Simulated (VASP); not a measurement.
Calculation: PBE GGA, VASP's PBE PAW potentials (set 64) (plane waves; VASP).

A VASP calculation is set up with these files.

**INCAR**
```
SYSTEM = Mg2Si
PREC = Accurate; ENCUT = 300; LREAL = .FALSE.
LASPH = .TRUE.
EDIFF = 1E-6; NELM = 100; ALGO = Normal
ISMEAR = -1; SIGMA = 0.01
GGA = PE
ISIF = 2
LWAVE = .FALSE.; LCHARG = .FALSE.
```

KPOINTS:
```
Regular mesh
0
G
  1 1 1
```

### POSCAR
```
Mg2Si
1
    0.0000000000     3.2430430000     3.2430430000
    3.2430430000     0.0000000000     3.2430430000
    3.2430430000     3.2430430000     0.0000000000
Mg Si
2 1
Direct
  0.2500000000   0.2500000000   0.2500000000
  0.7500000000   0.7500000000   0.7500000000
  0.0000000000   0.0000000000   0.0000000000
```

POTCAR, in this order: Mg Si (PBE.64 set). Program: vasp_std.

Output

File OSZICAR:
```
       N       E                     dE             d eps       ncg     rms          rms(c)
DAV:   1     0.151045905444E+02    0.15105E+02   -0.21318E+03    16   0.423E+02
DAV:   2     0.527463832981E+00   -0.14577E+02   -0.14577E+02    32   0.487E+01
DAV:   3     0.237931043836E+00   -0.28953E+00   -0.28953E+00    16   0.106E+01
DAV:   4     0.236852368742E+00   -0.10787E-02   -0.10787E-02    24   0.821E-01
DAV:   5     0.236851675025E+00   -0.69372E-06   -0.69372E-06    16   0.229E-02    0.659E+00
DAV:   6     0.295271070079E+01    0.27159E+01   -0.63183E+00    16   0.109E+01    0.416E+00
DAV:   7     0.329714975998E+01    0.34444E+00   -0.23511E+00    16   0.687E+00    0.201E+00
DAV:   8     0.323263473779E+01   -0.64515E-01   -0.10968E-01    16   0.283E+00    0.308E-01
DAV:   9     0.322635246114E+01   -0.62823E-02   -0.52326E-03    16   0.577E-01    0.317E-01
DAV:  10     0.322520395899E+01   -0.11485E-02   -0.10707E-03    16   0.265E-01    0.113E-01
DAV:  11     0.322517487874E+01   -0.29080E-04   -0.98813E-05    16   0.610E-02    0.129E-02
DAV:  12     0.322516432751E+01   -0.10551E-04   -0.19087E-05    16   0.329E-02    0.630E-03
DAV:  13     0.322516437218E+01    0.44674E-07   -0.77376E-07    16   0.479E-03
   1 F= 0.32251644E+01 E0= 0.32251644E+01  d E =-.241477E-10
```

File OUTCAR:
```
------------------------ aborting loop because EDIFF is reached ----------------------------------------
  FORCE on cell =-STRESS in cart. coord.  units (eV):
  Direction    XX          YY          ZZ          XY          YZ          ZX
  --------------------------------------------------------------------------------------
  Total        2.5822174      2.5822174      2.5822174     -0.0000000     -0.0000000      0.0000000
  in kB       60.6478300     60.6478300     60.6478300     -0.0000000     -0.0000000      0.0000000
  external PRESSURE =      60.6478300 kB  Pullay stress =       0.0000000 kB
  volume of cell :       68.22
      direct lattice vectors                 reciprocal lattice vectors
     0.000000000  3.243043000  3.243043000    -0.154176186  0.154176186  0.154176186
     3.243043000  0.000000000  3.243043000     0.154176186 -0.154176186  0.154176186
     3.243043000  3.243043000  0.000000000     0.154176186  0.154176186 -0.154176186
  FREE ENERGIE OF THE ION-ELECTRON SYSTEM (eV)
  ---------------------------------------------------
  free  energy   TOTEN  =         3.2251643722 eV

  energy  without entropy=        3.2251643722  energy(sigma->0) =        3.22516437
```
(Selected blocks of OUTCAR.)

The structure comes from a computed database's Mg2Si entry; how it stands against other phases isn't given here. The cell was not relaxed at this level. The k-mesh is coarse (spacing up to 1.68 per Å, 2π included), so the numbers may not be converged in it. The run is one of a series of settings (KPOINTS 1×1×1 Γ-centred mesh against the base run), some of them coarse on purpose.
